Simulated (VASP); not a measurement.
Here is the system:

```xyz
72
Lattice="5.0056 -8.6699 0.0000 5.0056 8.6699 0.0000 0.0000 0.0000 10.9867" Properties=species:S:1:pos:R:3 pbc="T T T"
Si     1.1756     2.0361     1.8311
Si     2.6545     0.0000     0.0000
Si     1.1756    -2.0361     3.6622
Si     1.1756     2.0361     7.3244
Si     2.6545     0.0000     5.4933
Si     1.1756    -2.0361     9.1555
Si     3.6783     6.3711     1.8311
Si     5.1572     4.3349     0.0000
Si     3.6783     2.2988     3.6622
Si     3.6783     6.3711     7.3244
Si     5.1572     4.3349     5.4933
Si     3.6783     2.2988     9.1555
Si     3.6289    -2.2877     1.8679
Si     5.1572    -4.3349     0.0000
Si     8.6839     2.2988     3.6622
Si     3.6783    -2.2988     7.3244
Si     5.1571    -4.3549     5.5156
Si     8.6839     2.2988     9.1555
Si     6.1811     2.0361     1.8311
Si     7.6600     0.0000     0.0000
Si     6.1811     2.0361     7.3244
Si     7.7097    -0.0045     5.4971
Si     6.1811    -2.0361     9.1555
O      1.7029     0.6355     1.1768
O      3.6038     1.1570     4.8391
O      2.2017    -2.5424     2.4854
O      3.6038    -1.1570     0.6543
O      1.7029    -0.6355     4.3165
O      2.2017     2.5424     3.0080
O      1.7029     0.6355     6.6702
O      3.6038     1.1570    10.3324
O      2.2017    -2.5424     7.9787
O      3.6038    -1.1570     6.1476
O      1.7029    -0.6355     9.8098
O      2.2017     2.5424     8.5013
O      4.2057     4.9705     1.1768
O      6.1065     5.4919     4.8391
O      4.7045     1.7925     2.4854
O      6.1065     3.1780     0.6543
O      4.2057     3.6994     4.3165
O      4.7045     6.8774     3.0080
O      4.2057     4.9705     6.6702
O      6.1065     5.4919    10.3324
O      4.7045     1.7925     7.9787
O      6.1065     3.1780     6.1476
O      4.2057     3.6994     9.8098
O      4.7045     6.8774     8.5013
O      4.2057    -3.6994     1.1768
O      6.1499    -3.1828     4.8281
O      4.7045    -6.8774     2.4854
O      6.1065    -5.4919     0.6543
O      4.2057    -4.9705     4.3165
O      4.6563    -1.7719     3.0376
O      4.2057    -3.6994     6.6702
O      6.1065    -3.1780    10.3324
O      4.7045    -6.8774     7.9787
O      6.1065    -5.4919     6.1476
O      4.2057    -4.9705     9.8098
O      4.7045    -1.7925     8.5013
O      6.7085     0.6355     1.1768
O      8.6093     1.1570     4.8391
O      7.2407    -2.5033     2.5233
O      8.6093    -1.1570     0.6543
O      6.6868    -0.6402     4.2891
O      7.2073     2.5424     3.0080
O      6.7085     0.6355     6.6702
O      8.6093     1.1570    10.3324
O      7.2073    -2.5424     7.9787
O      8.6093    -1.1570     6.1476
O      6.7085    -0.6355     9.8098
O      7.2073     2.5424     8.5013
Ge     6.2315    -2.0108     3.6145
```
Cell charge +1.

Calculation: PBE GGA, VASP's PBE PAW potentials (set 64) (plane waves; VASP). Numerical set-up: PREC = Normal, LREAL = Auto, ISYM = 0, NELECT = 383.0, EDIFF = 1E-5, 400 eV cut-off, 1×1×1 Γ-centred mesh, Gaussian smearing of 0.050 eV, potentials Si O Ge. Starting moments (MAGMOM): 72*0.0139. The cell's moment is fixed (NUPDOWN = 1).

At this cut-off the stress carries a Pulay error, which pulls relaxed volumes low. The cell is charged, with a uniform compensating background. The supercell is sampled at Γ alone, which is coarse: total energies, pressure and levels can be off, energies of defects by several tenths of an eV.

Question: The ions are relaxed. What does this cell relax into?

Answer: 
```xyz
72
Lattice="5.0056 -8.6699 0.0000 5.0056 8.6699 0.0000 0.0000 0.0000 10.9867" Properties=species:S:1:pos:R:3 pbc="T T T"
Si     1.1970     2.0533     1.8296
Si     2.6135    -0.0091    10.9752
Si     6.1369     6.5991     3.6443
Si     1.1871     2.0124     7.3336
Si     2.6192    -0.0314     5.4780
Si     6.1841     6.6148     9.1412
Si     3.6850     6.3792     1.8002
Si     5.1717     4.3147    10.9785
Si     3.7004     2.2627     3.6627
Si     8.6875    -2.2705     7.3060
Si     5.1326     4.3268     5.4948
Si     3.6997     2.2626     9.1562
Si     3.6085    -2.2886     1.8241
Si     5.1342    -4.3231     0.0197
Si     3.7318    -6.3490     3.6801
Si     3.6934    -2.2856     7.3128
Si     5.1510    -4.3381     5.5254
Si     3.6946    -6.3788     9.1698
Si     6.2271     2.0528     1.8484
Si     7.6429    -0.0025     0.0126
Si     6.2112     2.0699     7.3373
Si     7.6885     0.0677     5.5033
Si     6.1906    -2.0497     9.1571
O      1.6795     0.6657     1.1371
O      3.5591     1.0983     4.7880
O      2.1202    -2.5467     2.4357
O      3.5547    -1.1532     0.6562
O      1.6616    -0.7018     4.3427
O      2.2678     2.5365     2.9522
O      1.6820     0.6273     6.6388
O      3.5789     1.1016    10.2898
O      2.2382    -2.5130     7.9955
O      3.5943    -1.1470     6.1517
O      1.6490    -0.6663     9.8412
O      2.2581     2.5182     8.4514
O      4.2515     5.0109     1.1360
O      6.0830     5.4360     4.7829
O      4.7797     1.8014     2.5388
O      6.1231     3.1941     0.6880
O      4.1795     3.6421     4.3704
O      4.6526     6.8602     3.0235
O      4.1853     5.0133     6.6249
O      6.1084     5.4315    10.2575
O      4.7665     1.7885     8.0225
O      6.0918     3.2135     6.1864
O      4.1968     3.6389     9.8626
O      4.7389     6.8766     8.4494
O      4.1921    -3.6583     1.1725
O      6.1871    -3.2036     4.9758
O      4.7666    -6.8827     2.5417
O      6.0822    -5.4540     0.6987
O      4.2459    -4.9351     4.3055
O      4.5324    -1.7447     3.0554
O      4.1665    -3.6957     6.6551
O      6.0767    -3.2068    10.2960
O      4.7554    -6.9065     8.0525
O      6.0530    -5.5135     6.1883
O      4.1918    -4.9972     9.8621
O      4.7487    -1.7898     8.4505
O      6.7070     0.6504     1.1755
O      8.6553     1.2254     4.8873
O      7.1873    -2.6172     2.3467
O      8.6288    -1.1156     0.6715
O      6.7491    -0.4620     4.2764
O      7.2867     2.5471     2.9828
O      6.7340     0.6829     6.6720
O      8.5658     1.1444    10.3153
O      7.2500    -2.5271     8.0171
O      8.5854    -1.1209     6.1542
O      6.6853    -0.6706     9.8633
O      7.2626     2.5799     8.4697
Ge     6.1684    -2.0131     3.6638
```
Cell charge +1. The cell ends with 1.00 μB, on the first 30 sites 0.00 0.00 0.00 0.00 0.00 0.00 0.00 0.00 0.00 0.00 0.00 0.00 0.00 0.00 0.00 0.00 0.00 0.00 0.00 0.00 0.00 0.00 0.00 0.02 0.02 0.02 0.02 0.02 0.02 0.01 μB. The hole is spread thinly over the oxygens. PBE tends to delocalise holes in oxides, so a hole localised on one oxygen, with its own distortion, can be missed here.

Question: How much energy does the relaxation gain?

Answer: The energy (σ→0) changes by -30.6 meV/atom, in 43 ionic steps, of which the first 25 are listed.

```json
[
 {"step": "1", "E(σ→0) (eV)": "-563.8719", "max force (eV/Å)": "10.134", "pressure (GPa)": "-5.80", "volume (Å³)": "953.59"},
 {"step": "2", "E(σ→0) (eV)": "-550.6405", "max force (eV/Å)": "42.335", "pressure (GPa)": "-0.64", "volume (Å³)": "953.59"},
 {"step": "3", "E(σ→0) (eV)": "-565.4494", "max force (eV/Å)": "3.822", "pressure (GPa)": "-6.37", "volume (Å³)": "953.59"},
 {"step": "4", "E(σ→0) (eV)": "-565.4707", "max force (eV/Å)": "3.312", "pressure (GPa)": "-6.39", "volume (Å³)": "953.59"},
 {"step": "5", "E(σ→0) (eV)": "-565.4451", "max force (eV/Å)": "3.377", "pressure (GPa)": "-6.20", "volume (Å³)": "953.59"},
 {"step": "6", "E(σ→0) (eV)": "-565.7675", "max force (eV/Å)": "1.194", "pressure (GPa)": "-6.42", "volume (Å³)": "953.59"},
 {"step": "7", "E(σ→0) (eV)": "-565.8599", "max force (eV/Å)": "1.382", "pressure (GPa)": "-6.26", "volume (Å³)": "953.59"},
 {"step": "8", "E(σ→0) (eV)": "-565.8804", "max force (eV/Å)": "0.815", "pressure (GPa)": "-6.33", "volume (Å³)": "953.59"},
 {"step": "9", "E(σ→0) (eV)": "-565.9324", "max force (eV/Å)": "0.877", "pressure (GPa)": "-6.13", "volume (Å³)": "953.59"},
 {"step": "10", "E(σ→0) (eV)": "-565.9333", "max force (eV/Å)": "0.779", "pressure (GPa)": "-6.16", "volume (Å³)": "953.59"},
 {"step": "11", "E(σ→0) (eV)": "-565.9673", "max force (eV/Å)": "0.395", "pressure (GPa)": "-5.97", "volume (Å³)": "953.59"},
 {"step": "12", "E(σ→0) (eV)": "-565.9673", "max force (eV/Å)": "0.409", "pressure (GPa)": "-5.97", "volume (Å³)": "953.59"},
 {"step": "13", "E(σ→0) (eV)": "-565.9953", "max force (eV/Å)": "0.350", "pressure (GPa)": "-5.78", "volume (Å³)": "953.59"},
 {"step": "14", "E(σ→0) (eV)": "-565.9965", "max force (eV/Å)": "0.494", "pressure (GPa)": "-5.74", "volume (Å³)": "953.59"},
 {"step": "15", "E(σ→0) (eV)": "-566.0191", "max force (eV/Å)": "0.254", "pressure (GPa)": "-5.57", "volume (Å³)": "953.59"},
 {"step": "16", "E(σ→0) (eV)": "-566.0203", "max force (eV/Å)": "0.332", "pressure (GPa)": "-5.53", "volume (Å³)": "953.59"},
 {"step": "17", "E(σ→0) (eV)": "-566.0342", "max force (eV/Å)": "0.285", "pressure (GPa)": "-5.41", "volume (Å³)": "953.59"},
 {"step": "18", "E(σ→0) (eV)": "-566.0342", "max force (eV/Å)": "0.286", "pressure (GPa)": "-5.41", "volume (Å³)": "953.59"},
 {"step": "19", "E(σ→0) (eV)": "-566.0456", "max force (eV/Å)": "0.183", "pressure (GPa)": "-5.33", "volume (Å³)": "953.59"},
 {"step": "20", "E(σ→0) (eV)": "-566.0469", "max force (eV/Å)": "0.291", "pressure (GPa)": "-5.29", "volume (Å³)": "953.59"},
 {"step": "21", "E(σ→0) (eV)": "-566.0536", "max force (eV/Å)": "0.178", "pressure (GPa)": "-5.22", "volume (Å³)": "953.59"},
 {"step": "22", "E(σ→0) (eV)": "-566.0537", "max force (eV/Å)": "0.135", "pressure (GPa)": "-5.23", "volume (Å³)": "953.59"},
 {"step": "23", "E(σ→0) (eV)": "-566.0588", "max force (eV/Å)": "0.097", "pressure (GPa)": "-5.18", "volume (Å³)": "953.59"},
 {"step": "24", "E(σ→0) (eV)": "-566.0590", "max force (eV/Å)": "0.120", "pressure (GPa)": "-5.17", "volume (Å³)": "953.59"},
 {"step": "25", "E(σ→0) (eV)": "-566.0619", "max force (eV/Å)": "0.112", "pressure (GPa)": "-5.13", "volume (Å³)": "953.59"}
]
```

The cell is a supercell with a defect, built from SiO2 (quartz): Ge_Si, charge +1.
